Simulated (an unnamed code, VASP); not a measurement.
**Sn3C5: VASP beside the unnamed code**

```
Sn C
1.0
    -3.29683    3.29683    3.29683
     3.29683   -3.29683    3.29683
     3.29683    3.29683   -3.29683
Sn C
3 5
Direct
  0.00000 0.50000 0.50000
  0.50000 0.50000 0.00000
  0.50000 0.00000 0.50000
  0.00000 0.00000 0.00000
  0.00000 0.00000 0.50000
  0.00000 0.50000 0.00000
  0.50000 0.00000 0.00000
  0.50000 0.50000 0.50000
```

Change from the starting cell: species swapped into the Fe5Co3 type (Im-3m, No. 229).

Alike in both runs: task relaxation of cell and atoms; functional PBE; k mesh 4 × 4 × 4; occupations gaussian, width 0.1 eV; no spin polarisation.

|  | VASP | unnamed code |
| --- | --- | --- |
| version | VASP 6.6.1 | unnamed code |
| potentials or method | VASP PAW PBE potentials, release 64 (Sn_d, C) | scalar-relativistic, plane waves, PAW |
| plane-wave cutoff (eV) | 600 | 420 |
| valence electrons in the cell | 62 | 62 |

```tsv
	VASP	unnamed code	unnamed code less VASP
gap on the k mesh at the Fermi level, each at its own relaxed structure (eV)	none	none	-
relaxed volume (Å³/atom)	12.83	12.86	+0.030
relaxed cell length with the largest relative difference (Å)	5.109	5.113	+0.0040
energy change over the relaxation (meV/atom)	-363	-363	+0.4
```

A gap of «none» marks a metal or a gap that the smearing closes.

Caveats: the volume moved by over 15 % (VASP).

Run times:

- unnamed code: 16 s of wall time on 1 thread of an Arm Neoverse V2, started by `dft run input.yaml --threads 1 --pin off --max-ram 2048MiB --backend cpu --events-out ev --progress --plain --runs-dir out`.

Each run was timed once on a host shared with other jobs, which can slow it. The unnamed code's time covers its whole relaxation, of 6 steps. The unnamed code was a development build. These times show the scale of the cost.
